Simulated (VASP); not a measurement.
Given:

```yaml
crystal:
  lattice:
    - [-2.71287, 2.66898, 2.56093]
    - [2.71287, -2.66898, 2.56093]
    - [2.71287, 2.66898, -2.56093]
  atoms:
    - { symbol: K, position: [0.00000, 0.00000, 0.00000] }
```

Method: PBE GGA, VASP's PBE PAW potentials (set 64) (plane waves; VASP). Settings: 400 eV cut-off, 9×9×9 Γ-centred mesh, first-order Methfessel-Paxton smearing of 0.10 eV, potentials K_sv.

**Question.** Estimate the energy per atom (σ→0), band gap (on the k-mesh) with the smallest direct gap where there is one.

**Answer.** 
```json
{
  "band gap (on the k-mesh)": "none (metal, semimetal or under 0.01 eV)",
  "energy per atom (σ→0)": "-1.050 eV/atom"
}
```

Total energies compare only between runs with the same potentials, cut-off and functional.

The compound is K in the bcc structure. The cell was not relaxed at this level, and the lattice is strained from cubic to body-centred orthorhombic (Immm).
